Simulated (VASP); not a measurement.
Consider the following.

```
AlB2
1.0
    1.50316    -2.60355     0.00000
    1.50316     2.60355     0.00000
    0.00000     0.00000     3.29222
Al B
1 2
Cartesian
  3.00632  -0.20000   3.29222
  1.50316   0.86785   1.64611
  1.50316  -0.86785   1.64611
```

Calculation: PBE GGA, VASP's PBE PAW potentials (set 64) (plane waves; VASP 6.6.1). Settings: 600 eV cut-off, 12×12×8 Γ-centred mesh, first-order Methfessel-Paxton smearing of 0.10 eV, potentials Al B.

**Question.** Give the force on each atom (eV/Å).

**Answer.** 
```
atom     Fx      Fy     Fz
----  -----  ------  -----
Al1   0.000   0.735  0.000
B2    0.000  -0.461  0.000
B3    0.000  -0.273  0.000
```

**Question.** Give the stress tensor in GPa (positive for a compressed cell).

**Answer.** 
```
0.73  0.00  0.00
0.00  2.85  0.00
0.00  0.00  3.67
```
The pressure is its mean diagonal, 2.42 GPa.

The compound is AlB2 in the AlB2 type structure. This cell was strained or had an atom moved on purpose. The electron count is odd and the run is not spin-polarised, which forces a metal.
